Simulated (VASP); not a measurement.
Method: LDA (Ceperley-Alder, Perdew-Zunger) with spin-orbit coupling, VASP's LDA PAW potentials (set 64) (plane waves; VASP).

The input files of a VASP run:

### KPOINTS
```
Automatic mesh
0
Gamma
5 5 5
0 0 0
```

POSCAR:
```
InF3
1.0
  2.6021400000   1.5023460000   4.9075070000
 -2.6021400000   1.5023460000   4.9075070000
  0.0000000000  -3.0046920000   4.9075070000
In F
2 6
Cartesian
  0.0000000000   0.0000000000   7.3612605000
  0.0000000000   0.0000000000   0.0000000000
 -0.9219121806   1.4078935070   6.1343837500
  0.9219121806  -1.4078935070   8.5881372500
 -0.7583156388  -1.5023460000   6.1343837500
  0.7583156388   1.5023460000   8.5881372500
  1.6802278194   0.0944524930   6.1343837500
 -1.6802278194  -0.0944524930   8.5881372500
```

INCAR:
```
SYSTEM = InF3
MAGMOM = 0.0 0.0 0.0 0.0 0.0 0.0 0.0 0.0 0.0 0.0 0.0 0.0 0.0 0.0 0.0 0.0 0.0 0.0 0.0 0.0 0.0 0.0 0.0 0.0
LORBIT = 11
GGA_COMPAT = .FALSE.
LMAXMIX = 4   ! l cut-off of mixed one-centre charges
LNONCOLLINEAR = .TRUE.
ISIF = 2
ENCUT = 400   ! plane-wave cut-off (eV)
LREAL = .FALSE.   ! projection in real space or not
NELM = 100   ! most electronic steps
LSORBIT = .TRUE.
ISMEAR = -1
LCHARG = .FALSE.
ALGO = Normal
LWAVE = .FALSE.
SIGMA = 0.05   ! width (eV)
EDIFF = 1E-6   ! SCF stop (eV)
LASPH = .TRUE.   ! aspherical one-centre terms
PREC = Accurate
```

POTCAR, in this order: In_d F (LDA.64 set). Program: vasp_ncl.

What VASP printed:

**OSZICAR**
```
       N       E                     dE             d eps       ncg     rms          rms(c)
DAV:   1     0.101940129116E+04    0.10194E+04   -0.27698E+04  3176   0.183E+03
DAV:   2     0.147549049558E+03   -0.87185E+03   -0.83777E+03  3424   0.584E+02
DAV:   3    -0.306984082543E+02   -0.17825E+03   -0.17502E+03  3264   0.267E+02
DAV:   4    -0.442571271416E+02   -0.13559E+02   -0.13437E+02  4064   0.833E+01
DAV:   5    -0.446112911702E+02   -0.35416E+00   -0.35320E+00  3976   0.136E+01    0.160E+01
DAV:   6    -0.406717548135E+02    0.39395E+01   -0.13886E+01  4656   0.473E+01    0.119E+01
DAV:   7    -0.405482550916E+02    0.12350E+00   -0.10132E+00  3952   0.678E+00    0.327E+00
DAV:   8    -0.404717202071E+02    0.76535E-01   -0.83816E-02  4328   0.250E+00    0.138E+00
DAV:   9    -0.404470018075E+02    0.24718E-01   -0.23212E-02  4544   0.212E+00    0.419E-01
DAV:  10    -0.404475342044E+02   -0.53240E-03   -0.63178E-03  3568   0.595E-01    0.259E-01
DAV:  11    -0.404475736378E+02   -0.39433E-04   -0.27949E-04  4752   0.147E-01    0.136E-01
DAV:  12    -0.404475830240E+02   -0.93862E-05   -0.26460E-05  4576   0.621E-02    0.165E-02
DAV:  13    -0.404475827490E+02    0.27499E-06   -0.39457E-06  3600   0.192E-02
   1 F= -.40447583E+02 E0= -.40447583E+02  d E =-.275746E-10  mag=    -0.0000    -0.0000    -0.0000
```

OUTCAR:
```
------------------------ aborting loop because EDIFF is reached ----------------------------------------
  FORCE on cell =-STRESS in cart. coord.  units (eV):
  Direction    XX          YY          ZZ          XY          YZ          ZX
  --------------------------------------------------------------------------------------
  Total       -9.3313784     -9.3313755     -9.6413850      0.0000000      0.0000000      0.0000000
  in kB     -129.8803888   -129.8803491   -134.1952698      0.0000000      0.0000000      0.0000000
  external PRESSURE =    -131.3186692 kB  Pullay stress =       0.0000000 kB
  volume of cell :      115.11
      direct lattice vectors                 reciprocal lattice vectors
     2.602140000  1.502346000  4.907507000     0.192149538  0.110937605  0.067923150
    -2.602140000  1.502346000  4.907507000    -0.192149538  0.110937605  0.067923150
     0.000000000 -3.004692000  4.907507000     0.000000000 -0.221875209  0.067923150
 POSITION                                       TOTAL-FORCE (eV/Angst)
 -----------------------------------------------------------------------------------
      0.00000      0.00000      7.36126         0.000000      0.000000     -0.000000
      0.00000      0.00000      0.00000         0.000000      0.000000     -0.000000
     -0.92191      1.40789      6.13438        -0.094790     -0.164180     -0.000000
      0.92191     -1.40789      8.58814         0.094790      0.164180     -0.000000
     -0.75832     -1.50235      6.13438         0.189579      0.000000      0.000000
      0.75832      1.50235      8.58814        -0.189579      0.000000     -0.000000
      1.68023      0.09445      6.13438        -0.094790      0.164180     -0.000000
     -1.68023     -0.09445      8.58814         0.094790     -0.164180     -0.000000
 -----------------------------------------------------------------------------------
    total drift:                               -0.000000     -0.000000      0.000000
  FREE ENERGIE OF THE ION-ELECTRON SYSTEM (eV)
  ---------------------------------------------------
  free  energy   TOTEN  =       -40.4475827490 eV

  energy  without entropy=      -40.4475827490  energy(sigma->0) =      -40.44758275

 total charge

# of ion       s       p       d       tot
------------------------------------------
    1        0.558   0.599  10.103  11.261
    2        0.558   0.599  10.103  11.261
    3        1.762   4.353   0.000   6.115
    4        1.762   4.353   0.000   6.115
    5        1.762   4.353   0.000   6.115
    6        1.762   4.353   0.000   6.115
    7        1.762   4.353   0.000   6.115
    8        1.762   4.353   0.000   6.115
--------------------------------------------------
tot         11.686  27.318  20.207  59.211

 magnetization (x)

# of ion       s       p       d       tot
------------------------------------------
    1        0.000   0.000   0.000   0.000
    2       -0.000  -0.000   0.000  -0.000
    3        0.000  -0.000   0.000  -0.000
    4        0.000  -0.000   0.000  -0.000
    5       -0.000   0.000   0.000   0.000
    6       -0.000   0.000   0.000   0.000
    7        0.000  -0.000   0.000  -0.000
    8        0.000  -0.000   0.000  -0.000
--------------------------------------------------
tot         -0.000  -0.000   0.000  -0.000

 magnetization (y)

# of ion       s       p       d       tot
------------------------------------------
    1        0.000  -0.000  -0.000  -0.000
    2        0.000  -0.000   0.000  -0.000
    3        0.000  -0.000   0.000  -0.000
    4        0.000  -0.000   0.000  -0.000
    5        0.000   0.000   0.000   0.000
    6        0.000   0.000   0.000   0.000
    7       -0.000   0.000   0.000   0.000
    8       -0.000   0.000   0.000   0.000
--------------------------------------------------
tot         -0.000   0.000  -0.000   0.000

 magnetization (z)

# of ion       s       p       d       tot
------------------------------------------
    1       -0.000  -0.000  -0.000  -0.000
    2        0.000   0.000   0.000   0.000
    3        0.000   0.000   0.000   0.000
    4        0.000   0.000   0.000   0.000
    5        0.000   0.000   0.000   0.000
    6        0.000   0.000   0.000   0.000
    7       -0.000  -0.000   0.000  -0.000
    8       -0.000  -0.000   0.000  -0.000
--------------------------------------------------
tot          0.000  -0.000   0.000  -0.000

 Ion:    1  E_soc:     -0.0548785

 Ion:    2  E_soc:     -0.0548785

 Ion:    3  E_soc:     -0.0005454

 Ion:    4  E_soc:     -0.0005454

 Ion:    5  E_soc:     -0.0005454

 Ion:    6  E_soc:     -0.0005454

 Ion:    7  E_soc:     -0.0005454

 Ion:    8  E_soc:     -0.0005454
```
(Selected blocks of OUTCAR.)

At this cut-off the stress carries a Pulay error, which pulls relaxed volumes low.

The structure comes from a computed database's InF3 entry (R-3c); how it stands against other phases isn't given here. The cell was not relaxed at this level. The run is one of a series of settings (GGA_COMPAT = .FALSE., LNONCOLLINEAR = .TRUE., LSORBIT = .TRUE., MAGMOM = 0.0 0.0 0.0 0.0 0.0 0.0 0.0 0.0 0.0 0.0 0.0 0.0 0.0 0.0 0.0 0.0 0.0 0.0 0.0 0.0 0.0 0.0 0.0 0.0, program vasp_ncl against the base run), some of them coarse on purpose.
